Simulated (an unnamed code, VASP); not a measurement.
# K2MgAl18Si28O85 (glassy 72SiO2-23Al2O3-3MgO-3K2O (mol %)): VASP beside the unnamed code, part 2 of 2

Aim: how closely do two programs agree when they are given the same cell, functional and k mesh? Of the first pair: The structure shown is the start of the unnamed-code relaxation below; VASP solves that cell, so the two are compared at the walk's first step.

VASP 6.6.1 and the unnamed code.

So far. Step 3 (VASP: single point, PBE, start cell, pair 1): The run ends at a pressure of 0.21 GPa, with forces up to 0.73 eV/Å.

**6. VASP: single point, PBE, relaxed atoms in a fixed cell, pair 2**

Level of this step: PBE; plane waves and PAW (Si, Al, Mg, K_sv, O) (VASP).

The same cell, functional, mesh and smearing now go to VASP, with its own data sets.

File INCAR:

```
SYSTEM = K2MgAl18Si28O85
PREC = Accurate
ENCUT = 600
EDIFF = 1E-06
NELM = 120
ISMEAR = 0
SIGMA = 0.025
LREAL = Auto
ALGO = Normal
GGA = PE
NBANDS = 441
LORBIT = 11
LWAVE = .FALSE.
LCHARG = .FALSE.
ISIF = 2
LASPH = .TRUE.
GGA_COMPAT = .FALSE.
EFERMI = MIDGAP
```

File POSCAR:

```
K2MgAl18Si28O85
1.0
   12.1091900000      0.0438000000      0.1503900000
    0.0421300000     11.9423300000     -0.1024600000
    0.1493700000     -0.1009600000     12.2164000000
Si Al Mg K O
28 18 1 2 85
Direct
    0.4685300000      0.3760500000      0.7484200000
    0.9026500000      0.3479300000      0.6664700000
    0.6088300000      0.1609800000      0.1848400000
    0.3346000000      0.4537900000      0.5389000000
    0.3506600000      0.9373300000      0.9173700000
    0.0377800000      0.7681300000      0.6701300000
    0.8371100000      0.6178300000      0.9203400000
    0.4509100000      0.9454300000      0.5691600000
    0.6121700000      0.8118900000      0.0682600000
    0.7023000000      0.1955300000      0.9462400000
    0.8469000000      0.8989700000      0.4119600000
    0.3783100000      0.4435100000      0.9748000000
    0.9527100000      0.1146700000      0.9616900000
    0.0860800000      0.6424400000      0.3010100000
    0.7876400000      0.5061000000      0.1428200000
    0.0242300000      0.2960400000      0.3116600000
    0.4376500000      0.9645200000      0.1587400000
    0.2005800000      0.9398400000      0.5796900000
    0.2177100000      0.7508200000      0.0117200000
    0.2740800000      0.2721100000      0.3582300000
    0.4657600000      0.6009600000      0.3639200000
    0.9323600000      0.9715100000      0.7821900000
    0.0788200000      0.5495300000      0.9042700000
    0.6305700000      0.3031900000      0.3926100000
    0.0339400000      0.9171700000      0.1050600000
    0.5627200000      0.1796200000      0.6014300000
    0.5947800000      0.7757600000      0.7005400000
    0.7043700000      0.4209400000      0.8058200000
    0.7109600000      0.5607400000      0.3784500000
    0.2099300000      0.4265000000      0.1748600000
[... 98 atom lines left out ...]
    0.6408500000      0.4363900000      0.3964100000
    0.1311500000      0.4687600000      0.8022600000
    0.4944300000      0.7193600000      0.7679000000
    0.6491600000      0.1071100000      0.8640700000
    0.1605300000      0.0466300000      0.6539300000
    0.6777000000      0.6845600000      0.6439700000
```

File KPOINTS:

```
Automatic mesh
0
Gamma
1 1 1
0 0 0
```

The projector-augmented-wave data sets are Si, Al, Mg, K_sv and O (PBE family, release 64).

The run is started by

```bash
$ export OMP_NUM_THREADS=3
$ mpirun -np 1 vasp_gam
```

The program printed:

```text
[... set-up lines as in an earlier step ...]
 entering main loop
       N       E                     dE             d eps       ncg     rms          rms(c)
DAV:   1     0.685045873429E+04    0.68505E+04   -0.43972E+05   890   0.173E+03
DAV:   2    -0.523693445481E+03   -0.73742E+04   -0.71300E+04  1083   0.396E+02
DAV:   3    -0.114395990244E+04   -0.62027E+03   -0.61572E+03  1060   0.123E+02
DAV:   4    -0.115941934843E+04   -0.15459E+02   -0.15386E+02  1060   0.208E+01
[...]
DAV:  18    -0.101531996443E+04    0.78119E-05   -0.11803E-04  1060   0.257E-02    0.119E-02
DAV:  19    -0.101531996471E+04   -0.27211E-06   -0.21067E-05  1044   0.105E-02    0.786E-03
DAV:  20    -0.101531996457E+04    0.13565E-06   -0.73406E-06  1020   0.759E-03
   1 F= -.10153200E+04 E0= -.10153200E+04  d E =0.000000E+00
```

OUTCAR, selected parts (step 6):

```text
  Total       -1.5124375      0.1662476     -0.2566292     -8.1921257     -0.3873919      0.0190734
  in kB       -1.3719656      0.1508069     -0.2327941     -7.4312591     -0.3514118      0.0173019
  external PRESSURE =      -0.4846509 kB  Pullay stress =       0.0000000 kB

 POSITION                                       TOTAL-FORCE (eV/Angst)
 -----------------------------------------------------------------------------------
      5.80115      4.43587      9.17493        -0.023644      0.008768     -0.002327
     11.04457      4.12734      8.24196        -0.020403      0.027307     -0.055742
[...]
11.80388      7.12794     10.69722        -0.011398     -0.011205     -0.005873
      8.69295      1.19628      2.94370         0.062259     -0.007029      0.034521
     11.96786      5.42349      7.50189         0.009858      0.008338      0.006903
     11.15366     10.14808      1.14399        -0.037328     -0.002527     -0.016822
      9.14731      2.94713      4.97101         0.046000     -0.021499     -0.010731
      3.51514      8.70191      1.42655         0.022273      0.003109      0.048410
      8.41607      1.62316      7.57887         0.055402     -0.008201     -0.017466
      1.43672      7.83949      8.61735         0.018389     -0.048264      0.009818
      4.96028      5.11730      7.97288        -0.009476     -0.015460     -0.005152
     11.67265      4.70779      4.71796        -0.010708      0.040279      0.032836
      7.13030      5.32643      9.51491        -0.012728     -0.002458     -0.000159
[...]
-----------------------------------------------------------------------------------
    total drift:                                0.007204     -0.048166      0.002141

  FREE ENERGIE OF THE ION-ELECTRON SYSTEM (eV)
  ---------------------------------------------------
  free  energy   TOTEN  =     -1015.3199645704 eV

  energy  without entropy=    -1015.3199645704  energy(sigma->0) =    -1015.31996457

[... 1 part as in an earlier step ...]

[... 2 further parts left out ...]
[key lines of the parts left out:]
E-fermi :   3.7542
```

The run ends at a pressure of -0.05 GPa, with forces up to 0.086 eV/Å.

**7. Comparison**

What differs besides the data sets and the points named for the pairs above, as far as they apply: the data sets hold 704 valence electrons in the unnamed code (on its default PAW (the set named soft_2) files) and 696 in VASP; the cutoff is 420 eV in the unnamed code and 600 eV in VASP (PREC = Accurate, projectors in real space). Total energies have different zeros and are not compared.

The two programs side by side:

```tsv
quantity	unnamed code	VASP	difference
pressure (GPa)	0.11	-0.05	+0.16
gap on the k mesh (eV)	4.152	4.137	+0.015
```

Forces on 7 of the 134 atoms, those with the largest forces and the largest differences (eV/Å; atoms numbered as in POSCAR):

```tsv
atom	unnamed code x, y, z	VASP x, y, z
Si3	-0.015, -0.019, 0.006	-0.086, -0.008, -0.007
Si19	-0.002, 0.003, -0.009	0.002, -0.028, -0.067
Si24	-0.007, -0.021, 0.012	-0.076, 0.002, -0.001
O74	0.005, 0.005, -0.002	0.062, -0.007, 0.035
O118	0.009, 0.000, -0.011	-0.012, 0.038, -0.065
O121	-0.005, -0.003, -0.005	0.068, 0.001, -0.015
O125	-0.014, 0.015, -0.006	-0.058, 0.041, -0.040
```

The forces differ by 23 meV/Å r.m.s., which is 92.7 % of the r.m.s. force of 0.025 eV/Å (both taken over all components). A gap on the mesh is an upper bound, since the band edges may lie between its points.

**8. What came out**

* r.m.s. force difference (single point, PBE, start cell, pair 1): 25 meV/Å
* r.m.s. force difference (single point, PBE, relaxed atoms in a fixed cell, pair 2): 23 meV/Å

What this shows: The r.m.s. force difference is 25 meV/Å (single point, PBE, start cell, pair 1), beyond the 12 meV/Å picked in this series as the mark of a large difference. The data sets hold unlike numbers of valence electrons (704 in the unnamed code and 696 in VASP), so part of the differences may come from the potentials. What causes the difference of the single point, PBE, start cell, pair 1 pair stays open here. What causes the difference of the single point, PBE, relaxed atoms in a fixed cell, pair 2 pair stays open here. How closely two codes agree says nothing of how well the functional describes the real material.

[Lines on the potential files, build, host, timing and source positions are cut from VASP's logs without a mark.]

[Logs are printed without paths, hosts, clocks, repeated set-up lines and the standing remarks that a program may print on its own settings, such as how far it seeks lower states.]

[Hosts, paths, dates, database ids (printed as entryN), source tags and the programs' standing remarks are cut or masked in the printed files.]

[VASP runs that did not converge can be left out without a line of their own.]
